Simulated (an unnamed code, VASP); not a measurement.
# Cross-check of NiO (rocksalt prototype) between VASP and the unnamed code, part 2 of 3

Aim: how closely do two programs agree when they are given the same cell, functional and k mesh? The start cell is built, not measured: As first built, before any earlier steps moved the atoms or strained the cell (in the runner's words): rocksalt prototype, lattice guessed from radii. The cell is taken from a series of runs on this material, whose earlier steps may have relaxed, scaled, displaced or heated it; both programs get it as it stands.

VASP 6.6.1 and the unnamed code.

So far: The starting structure; the unnamed code: single point, LDA, DFT+U, pair 1.

### 3. VASP: single point, LDA, DFT+U, pair 1

Level of this step: LDA, DFT+U (Ni d 2.4 eV), spin-polarised from a ferromagnetic start; plane waves and PAW (Ni, O) (VASP).

The same cell, functional (in two slightly different forms), mesh and smearing now go to VASP, with its own data sets.

Lines of VASP's logs that name or quote its potential files are left out.

INCAR

```
SYSTEM = NiO
PREC = Accurate
ENCUT = 520
EDIFF = 1E-06
NELM = 200
ISMEAR = -1
SIGMA = 0.05
LREAL = .FALSE.
ALGO = Normal
GGA = PW92
NBANDS = 37
ISPIN = 2
MAGMOM = 1.59 1.59 1.59 0.33 0.33 0.33
LDAU = .TRUE.
LDAUTYPE = 2
LDAUL = 2 -1
LDAUU = 2.4 0
LDAUJ = 0 0
LDAUPRINT = 1
LASPH = .TRUE.
LMAXMIX = 4
LORBIT = 11
LWAVE = .FALSE.
LCHARG = .FALSE.
ISIF = 2
GGA_COMPAT = .FALSE.
KPAR = 2
```

POSCAR

```
NiO
1.0
    0.0000000000     -2.1013440500     -2.1013440500
   -4.2026881000      0.0000000000      0.0000000000
    2.1013440500      4.2026881000     -2.1013440500
Ni O
3 3
Direct
    0.6666666667      0.6666666667      0.3333333333
    0.3333333333      0.3333333333      0.6666666667
    0.0000000000      0.0000000000      0.0000000000
    0.6666666667      0.1666666667      0.3333333333
    0.3333333333      0.8333333333      0.6666666667
    0.0000000000      0.5000000000      0.0000000000
```

KPOINTS

```
Automatic mesh
0
Gamma
10 10 10
0 0 0
```

The projector-augmented-wave data sets are Ni and O (LDA family, release 64).

Command:

```
> mpirun -np 2 vasp_std
```

Numbers of over 12 decimals in the logs are rounded to 6 here.

Log:

```text
[banner, memory and clock lines left out]
running    2 mpi-ranks, on    1 nodes
 distrk:  each k-point on    1 cores,    2 groups
 distr:  one band on    1 cores,    1 groups

 POSCAR found type information on POSCAR NiO
 POSCAR found :  2 types and       6 ions
|                                                                             |
|               ----> ADVICE to this user running VASP <----                  |
|                                                                             |
|     You enforced a specific xc type in the INCAR file but a different       |
|     [... a line on the potential file left out ...]
|     I HOPE YOU KNOW WHAT YOU ARE DOING!                                     |
|                                                                             |

 LDA part: xc-table for (Slater(with rela. corr.)+PW92), standard interpolation
 POSCAR, INCAR and KPOINTS ok, starting setup
 FFT: planning ... GRIDC
 FFT: planning ... GRID_SOFT
 FFT: planning ... GRID
 WAVECAR not read
 entering main loop
       N       E                     dE             d eps       ncg     rms          rms(c)
DAV:   1     0.446784400237E+03    0.44678E+03   -0.21742E+04 25820   0.171E+03
DAV:   2     0.178251252384E+02   -0.42896E+03   -0.38952E+03 25521   0.397E+02
DAV:   3    -0.396657037174E+02   -0.57491E+02   -0.53790E+02 27830   0.154E+02
DAV:   4    -0.415081924456E+02   -0.18425E+01   -0.18280E+01 28643   0.292E+01
DAV:   5    -0.415413729173E+02   -0.33180E-01   -0.33170E-01 32420   0.360E+00    0.260E+01
DAV:   6    -0.383646650019E+02    0.31767E+01   -0.45260E+01 33669   0.950E+01    0.297E+01
DAV:   7    -0.366301621802E+02    0.17345E+01   -0.94160E+00 31101   0.637E+01    0.124E+01
DAV:   8    -0.370660423380E+02   -0.43588E+00   -0.15538E+00 36639   0.113E+01    0.845E+00
DAV:   9    -0.370369237914E+02    0.29119E-01   -0.27809E-01 38094   0.129E+01    0.249E+00
DAV:  10    -0.370913855142E+02   -0.54462E-01   -0.14438E-01 33214   0.450E+00    0.114E+00
DAV:  11    -0.370803271122E+02    0.11058E-01   -0.26239E-02 36954   0.354E+00    0.126E-01
DAV:  12    -0.370813448851E+02   -0.10178E-02   -0.10382E-02 29156   0.677E-01    0.120E-01
DAV:  13    -0.370812302783E+02    0.11461E-03   -0.24819E-04 37225   0.235E-01    0.606E-02
DAV:  14    -0.370812392747E+02   -0.89964E-05   -0.36880E-04 29826   0.145E-01    0.425E-02
DAV:  15    -0.370812286009E+02    0.10674E-04   -0.63029E-05 37127   0.849E-02    0.259E-02
DAV:  16    -0.370812285237E+02    0.77187E-07   -0.22759E-05 29617   0.583E-02    0.153E-02
DAV:  17    -0.370812271710E+02    0.13526E-05   -0.23803E-06 22420   0.347E-02    0.229E-03
DAV:  18    -0.370812274096E+02   -0.23856E-06   -0.24792E-06 19505   0.903E-03
   1 F= -.37081227E+02 E0= -.37079262E+02  d E =-.393003E-02  mag=     5.9719
```

OUTCAR, selected parts (step 3):

```text
ion  position               nearest neighbor table
   1  0.667  0.667  0.333-   6 2.10   4 2.10   5 2.10   4 2.10   6 2.10   5 2.10   2 2.97   2 2.97
                             3 2.97   3 2.97   3 2.97   2 2.97   3 2.97   3 2.97   2 2.97   2 2.97
   2  0.333  0.333  0.667-   6 2.10   5 2.10   6 2.10   5 2.10   4 2.10   4 2.10   1 2.97   1 2.97
                             3 2.97   3 2.97   1 2.97   3 2.97   3 2.97   3 2.97   1 2.97   1 2.97
   3  0.000  0.000  0.000-   4 2.10   5 2.10   4 2.10   6 2.10   6 2.10   5 2.10   2 2.97   1 2.97
                             2 2.97   1 2.97   2 2.97   1 2.97   1 2.97   1 2.97   2 2.97   2 2.97
   4  0.667  0.167  0.333-   3 2.10   1 2.10   2 2.10   1 2.10   3 2.10   2 2.10
   5  0.333  0.833  0.667-   3 2.10   2 2.10   3 2.10   2 2.10   1 2.10   1 2.10
   6  0.000  0.500  0.000-   1 2.10   2 2.10   1 2.10   3 2.10   3 2.10   2 2.10

  LATTYP: Found a body centered orthorhombic cell.
 ALAT       =     2.9717492547
 B/A-ratio  =     1.4142135624
 C/A-ratio  =     3.0000000000

 Subroutine GETGRP returns: Found  8 space group operations
 (whereof  8 operations were pure point group operations)

The static configuration has the point symmetry D_2h.

 Found    171 irreducible k-points:

   k-points           NKPTS =    171   k-points in BZ     NKDIM =    171   number of bands    NBANDS=     37

   dimension x,y,z NGX =    24 NGY =   32 NGZ =   40
   dimension x,y,z NGXF=    48 NGYF=   64 NGZF=   80

   ENCUT  =  520.0 eV  38.22 Ry    6.18 a.u.   5.53  7.81  9.57*2*pi/ulx,y,z

   NELECT =      48.0000    total number of electrons

 k-points in reciprocal lattice and weights: Automatic mesh
   0.00000000  0.00000000  0.00000000       0.001
   0.10000000  0.00000000  0.00000000       0.004
   0.20000000  0.00000000  0.00000000       0.004
   0.30000000  0.00000000  0.00000000       0.004
   0.40000000  0.00000000  0.00000000       0.004
   0.50000000  0.00000000  0.00000000       0.002
   0.00000000  0.10000000  0.00000000       0.004
   0.10000000  0.10000000  0.00000000       0.008
   0.20000000  0.10000000  0.00000000       0.008
[...]
o =  1.0153  v = -0.0000  0.0000  0.8660 -0.0000  0.5000  0.0000  0.0000  0.0000  0.0000  0.0000      0.0000  0.0000  0.0000  0.0000  0.0000  0.0000  0.0000  0.0000  0.0000  0.0000
  o =  1.0155  v =  0.0000 -0.0000 -0.5000 -0.0000  0.8660  0.0000  0.0000  0.0000  0.0000  0.0000      0.0000  0.0000  0.0000  0.0000  0.0000  0.0000  0.0000  0.0000  0.0000  0.0000

 average (electrostatic) potential at core
       1 -84.3810       2 -84.3810       3 -84.3810       4 -69.2500       5 -69.2500
       6 -69.2500

 E-fermi :   6.9898

 spin component 1
 k-point     1 :       0.0000    0.0000    0.0000
  band No.  band energies     occupation
    ...
     23       4.5774      1.00000
     24       4.6930      1.00000
     25       4.6930      1.00000
     26       6.0506      1.00000
     27       6.0506      1.00000
     28       8.7615      0.00000
     29      15.6670      0.00000
     30      15.6670      0.00000
     31      16.2106      0.00000
     32      16.2106      0.00000
    ...

 k-point     2 :       0.1000    0.0000    0.0000
  band No.  band energies     occupation
    ...
     23       4.6100      1.00000
     24       4.7005      1.00000
     25       4.8597      1.00000
     26       5.6336      1.00000
     27       6.0282      1.00000
     28       9.3053      0.00000
     29      15.4509      0.00000
     30      15.7968      0.00000
     31      16.2909      0.00000
     32      16.7609      0.00000
    ...

 k-point     3 :       0.2000    0.0000    0.0000
  band No.  band energies     occupation
    ...
     23       4.5945      1.00000
     24       4.8111      1.00000
     25       5.2335      1.00000
     26       5.4758      1.00000
     27       5.5894      1.00000
     28      10.5245      0.00000
     29      15.1617      0.00000
     30      15.4098      0.00000
     31      17.0426      0.00000
     32      17.4877      0.00000
    ...

 k-point     4 :       0.3000    0.0000    0.0000
  band No.  band energies     occupation
    ...
     23       4.5459      1.00000
     24       4.9376      1.00000
     25       4.9489      1.00000
     26       5.2315      1.00000
     27       5.9646      1.00000
     28      11.9062      0.00000
     29      14.2266      0.00000
     30      15.4017      0.00000
     31      17.4515      0.00000
     32      17.4723      0.00000
    ...

 k-point     5 :       0.4000    0.0000    0.0000
  band No.  band energies     occupation
    ...
     23       4.5945      1.00000
     24       4.6390      1.00000
     25       4.9309      1.00000
     26       5.5894      1.00000
     27       6.1663      1.00000
     28      13.2074      0.00000
     29      13.4062      0.00000
     30      15.1618      0.00000
     31      17.0426      0.00000
     32      17.6241      0.00000
    ...

 k-point     6 :       0.5000    0.0000    0.0000
  band No.  band energies     occupation
    ...
     23       4.6424      1.00000
     24       4.7985      1.00000
     25       4.7985      1.00000
     26       6.0091      1.00000
     27       6.0091      1.00000
     28      13.0881      0.00000
     29      14.3389      0.00000
     30      14.3389      0.00000
     31      17.5439      0.00000
     32      17.5439      0.00000
    ...

  Total       -5.4874347     -5.4961469     -5.4961469      0.0000000      0.0007086      0.0000000
  in kB     -157.9200259   -158.1707484   -158.1707484      0.0000000      0.0203935      0.0000000
  external PRESSURE =    -158.0871742 kB  Pullay stress =       0.0000000 kB

  energy-cutoff  :      520.00
  volume of cell :       55.67
      direct lattice vectors                 reciprocal lattice vectors
     0.000000000 -2.101344050 -2.101344050     0.000000000 -0.158628633 -0.317257265
    -4.202688100  0.000000000  0.000000000    -0.237942949  0.079314316 -0.079314316
     2.101344050  4.202688100 -2.101344050     0.000000000  0.158628633 -0.158628633

 POSITION                                       TOTAL-FORCE (eV/Angst)
 -----------------------------------------------------------------------------------
     -2.10134     -0.00000     -2.10134         0.000000     -0.000000      0.000000
      0.00000      2.10134     -2.10134         0.000000      0.000000     -0.000000
      0.00000      0.00000      0.00000         0.000000     -0.000000     -0.000000
     -0.00000     -0.00000     -2.10134         0.000000      0.000000      0.000000
     -2.10134      2.10134     -2.10134        -0.000000      0.000000      0.000000
     -2.10134      0.00000      0.00000        -0.000000      0.000000      0.000000
 -----------------------------------------------------------------------------------
    total drift:                               -0.000000     -0.000000     -0.000000

  FREE ENERGIE OF THE ION-ELECTRON SYSTEM (eV)
  ---------------------------------------------------
  free  energy   TOTEN  =       -37.0812274096 eV

  energy  without entropy=      -37.0772973837  energy(sigma->0) =      -37.07926240

 total charge
# of ion       s       p       d       tot
------------------------------------------
    1        0.337   0.405   8.243   8.985
    2        0.337   0.405   8.243   8.985
    3        0.337   0.405   8.243   8.985
    4        1.538   3.413   0.000   4.952
    5        1.538   3.413   0.000   4.952
    6        1.538   3.413   0.000   4.952
--------------------------------------------------
tot          5.626  11.455  24.730  41.810

 magnetization (x)
# of ion       s       p       d       tot
------------------------------------------
    1        0.010   0.015   1.615   1.640
    2        0.010   0.015   1.615   1.640
    3        0.010   0.015   1.615   1.640
    4        0.027   0.278   0.000   0.305
    5        0.027   0.278   0.000   0.305
    6        0.027   0.278   0.000   0.305
--------------------------------------------------
tot          0.111   0.879   4.846   5.837

[... 6 further parts left out ...]
```

The run ends at a pressure of -15.81 GPa.

### 4. Side by side

Known differences besides the potentials themselves: VASP starts from the moments at which the unnamed code ended; U acts on the PAW sphere in VASP and on atomic orbitals in the unnamed code, so only states and trends compare; the data sets hold 72 valence electrons in the unnamed code (on its default PAW (the set named soft_2) files) and 48 in VASP; the cutoff is 420 eV in the unnamed code and 520 eV in VASP; VASP's log shows a relativistic correction to its local exchange, the unnamed code's none; site moments are counted in spheres of each program's own size. Total energies have different zeros and are not compared.

The two programs side by side:

| quantity | unnamed code | VASP | difference |
| --- | --- | --- | --- |
| total moment (μB) | 5.95 | 5.97 | -0.03 |
| moment on Ni1 (μB) | 1.59 | 1.64 | -0.05 |
| moment on Ni2 (μB) | 1.59 | 1.64 | -0.05 |
| moment on Ni3 (μB) | 1.59 | 1.64 | -0.05 |
| moment on O4 (μB) | 0.33 | 0.30 | +0.02 |
| moment on O5 (μB) | 0.33 | 0.30 | +0.02 |
| moment on O6 (μB) | 0.33 | 0.30 | +0.02 |

### 5. The unnamed code: single point, LDA, DFT+U, pair 2

A single point takes one fixed geometry, so differences don't come from the geometry; what else differs is listed under the comparison.

The cell is taken from a series of runs on this material, whose earlier steps may have relaxed, scaled, displaced or heated it; both programs get it as it stands.

input.yaml

```yaml
crystal:
  lattice:
    - [0.0, -2.10134405, -2.10134405]
    - [-4.2026881, 0.0, 0.0]
    - [2.10134405, 4.2026881, -2.10134405]
  atoms:
    - { symbol: Ni, position: [0.666666667, 0.666666667, 0.333333333], spin: 2.0 }
    - { symbol: Ni, position: [0.333333333, 0.333333333, 0.666666667], spin: 2.0 }
    - { symbol: Ni, position: [0.0, 0.0, 0.0], spin: -2.0 }
    - { symbol: O, position: [0.666666667, 0.166666667, 0.333333333] }
    - { symbol: O, position: [0.333333333, 0.833333333, 0.666666667] }
    - { symbol: O, position: [0.0, 0.5, 0.0] }
magnetization:
  spin_polarized: true
kpoints:
  mp_grid: { grid: [10, 10, 10] }
hamiltonian:
  xc: lda
  hubbard:
    sites:
      - { species: Ni, l: d, u_eff: 2.4 }
      - { site: 0, l: d, u_eff: 2.4, starting_ns: [{ spin: up, occupation_matrix: ni1_major }, { spin: down, occupation_matrix: ni1_minor }] }
      - { site: 1, l: d, u_eff: 2.4, starting_ns: [{ spin: up, occupation_matrix: ni1_major }, { spin: down, occupation_matrix: ni1_minor }] }
      - { site: 2, l: d, u_eff: 2.4, starting_ns: [{ spin: up, occupation_matrix: ni1_minor }, { spin: down, occupation_matrix: ni1_major }] }
    projectors: ortho-atomic
    occupation_matrices:
      ni1_major:
        matrix:
          - [0.995, 0.0, 0.0, 0.0, 0.0]
          - [0.0, 0.998, 0.0, 0.0, 0.0]
          - [0.0, 0.0, 0.998, 0.0, 0.0]
          - [0.0, 0.0, 0.0, 0.995, 0.0]
          - [0.0, 0.0, 0.0, 0.0, 0.998]
      ni1_minor:
        matrix:
          - [0.226, 0.0, 0.0, 0.0, 0.0]
          - [0.0, 0.992, 0.0, 0.0, 0.0]
          - [0.0, 0.0, 0.992, 0.0, 0.0]
          - [0.0, 0.0, 0.0, 0.226, 0.0]
          - [0.0, 0.0, 0.0, 0.0, 0.992]
scf:
  occupations: { method: fermi_dirac, width: 0.05 }
output:
  eigenvalues: true
```

Command:

```
> dft run input.yaml --threads 4 --pin off --max-ram 8192MiB --backend cpu --events-out ev --progress --plain --runs-dir out
```

Log:

```text
[...]
Crystal: 6 atoms, lattice volume = 55.673 Å³
Basis set: ecut = 420 eV, 1089 PW (Γ)
Bands: 47, of which v1, the nominal top of the filled ones, is band 36 counted from 1 (35 counted from 0)
Symmetry: 8 space group operations
[...]
k-points: 171 of 1000
[...]
Starting moments: Σ|m| = 6 μB on 3 of 6 sites
[...]
k-point 1 ↑: bands = [... 32 lower, 11.2256, 11.3843, 11.4019, 11.8509, 12.5242, 13.9888, 14.7761, 15.3407, ... 7 higher]
  k-point 2 ↑: bands = [... 32 lower, 11.3893, 11.4786, 11.5238, 11.8759, 12.4057, 13.9773, 14.8640, 15.9376, ... 7 higher]
  k-point 170 ↓: bands = [... 32 lower, 11.9979, 12.2600, 12.7733, 14.5473, 15.1460, 15.2334, 15.6824, 19.9854, ... 7 higher]
Occupation matrices written to <dir>
[key lines of the parts left out:]
SCF converged after 16 iterations
Magnetization: 1.9998 μB (36.9999 up, 35.0001 down)
Free energy (F): -18979.213043 eV
Fermi energy:    13.439175 eV
```

Wall time 33 s (4 threads of Arm Neoverse V1, shared host); peak memory 0.94 GiB.

### 6. VASP: single point, LDA, DFT+U, pair 2

The same cell, functional (in two slightly different forms), mesh and smearing now go to VASP, with its own data sets.

Changes to INCAR since step 3:

```diff
@@ -10,5 +10,5 @@
 GGA = PW92
-NBANDS = 37
+NBANDS = 35
 ISPIN = 2
-MAGMOM = 1.59 1.59 1.59 0.33 0.33 0.33
+MAGMOM = 1.54 1.54 -1.48 0.11 0.11 0.11
 LDAU = .TRUE.
```

POSCAR is that of step 3.

KPOINTS is that of step 3.

Command:

```
> mpirun -np 2 vasp_std
```

Log:

```text
[banner, memory and clock lines left out]
running    2 mpi-ranks, on    1 nodes
[...]
[... a notice as in an earlier step ...]

 LDA part: xc-table for (Slater(with rela. corr.)+PW92), standard interpolation
 POSCAR, INCAR and KPOINTS ok, starting setup
[...]
entering main loop
       N       E                     dE             d eps       ncg     rms          rms(c)
DAV:   1     0.444361236765E+03    0.44436E+03   -0.21830E+04 24308   0.181E+03
DAV:   2     0.180279753813E+02   -0.42633E+03   -0.38977E+03 24206   0.408E+02
DAV:   3    -0.395756783722E+02   -0.57604E+02   -0.54039E+02 26734   0.163E+02
DAV:   4    -0.415042240973E+02   -0.19285E+01   -0.19082E+01 28398   0.312E+01
[...]
DAV:  14    -0.373676997615E+02   -0.61351E-05   -0.13995E-04 30032   0.196E-01    0.272E-02
DAV:  15    -0.373677001924E+02   -0.43090E-06   -0.23864E-05 32988   0.959E-02    0.148E-02
DAV:  16    -0.373676999581E+02    0.23432E-06   -0.39666E-06 23288   0.375E-02
   1 F= -.37367700E+02 E0= -.37367676E+02  d E =-.482372E-04  mag=     1.9999
```

Hardware: 2 MPI ranks of Intel Xeon Platinum 8488C (Sapphire Rapids), shared host.

From OUTCAR (step 6):

```text
  Total       -6.1859230     -6.3279591     -6.3279591      0.0000000      0.0580414      0.0000000
  in kB     -178.0214563   -182.1090393   -182.1090393      0.0000000      1.6703430      0.0000000
  external PRESSURE =    -180.7465117 kB  Pullay stress =       0.0000000 kB

 POSITION                                       TOTAL-FORCE (eV/Angst)
 -----------------------------------------------------------------------------------
     -2.10134     -0.00000     -2.10134         0.000000      0.073808     -0.073808
      0.00000      2.10134     -2.10134        -0.000000     -0.073808      0.073808
      0.00000      0.00000      0.00000         0.000000     -0.000000      0.000000
     -0.00000     -0.00000     -2.10134         0.000000      0.065258     -0.065258
     -2.10134      2.10134     -2.10134         0.000000     -0.065258      0.065258
     -2.10134      0.00000      0.00000         0.000000     -0.000000      0.000000
 -----------------------------------------------------------------------------------
    total drift:                               -0.000000     -0.000000     -0.000000

  FREE ENERGIE OF THE ION-ELECTRON SYSTEM (eV)
  ---------------------------------------------------
  free  energy   TOTEN  =       -37.3676999581 eV

  energy  without entropy=      -37.3676517210  energy(sigma->0) =      -37.36767584

 magnetization (x)
# of ion       s       p       d       tot
------------------------------------------
    1        0.006   0.008   1.569   1.583
    2        0.006   0.008   1.569   1.583
    3       -0.003   0.000  -1.517  -1.520
    4        0.009   0.095   0.000   0.104
    5        0.009   0.095   0.000   0.104
    6        0.009   0.093   0.000   0.102
--------------------------------------------------
tot          0.036   0.298   1.621   1.955

[... 1 part as in an earlier step ...]

[... 2 further parts left out ...]
[key lines of the parts left out:]
E-fermi :   7.0571
```

The run ends at a pressure of -18.07 GPa, with forces up to 0.10 eV/Å.

### 7. Differences

What differs besides the data sets and the points named for the pairs above, as far as they apply: the data sets hold 72 valence electrons in the unnamed code (on its default PAW (the set named soft_2) files) and 48 in VASP. Total energies have different zeros and are not compared.

Both answers:

| quantity | unnamed code | VASP | difference |
| --- | --- | --- | --- |
| total moment (μB) | 2.00 | 2.00 | 0.00 |
| moment on Ni1 (μB) | 1.54 | 1.58 | -0.04 |
| moment on Ni2 (μB) | 1.54 | 1.58 | -0.04 |
| moment on Ni3 (μB) | -1.48 | -1.52 | +0.04 |
| moment on O4 (μB) | 0.11 | 0.10 | +0.01 |
| moment on O5 (μB) | 0.11 | 0.10 | +0.01 |
| moment on O6 (μB) | 0.11 | 0.10 | +0.01 |

(Continued in part 3 of 3.)

[Lines on the potential files, build, host, timing and source positions are cut from VASP's logs without a mark.]

[Logs are printed without paths, hosts, clocks, repeated set-up lines and the standing remarks that a program may print on its own settings, such as how far it seeks lower states.]

[Hosts, paths, dates, database ids (printed as entryN), source tags and the programs' standing remarks are cut or masked in the printed files.]

[VASP runs that did not converge can be left out without a line of their own.]
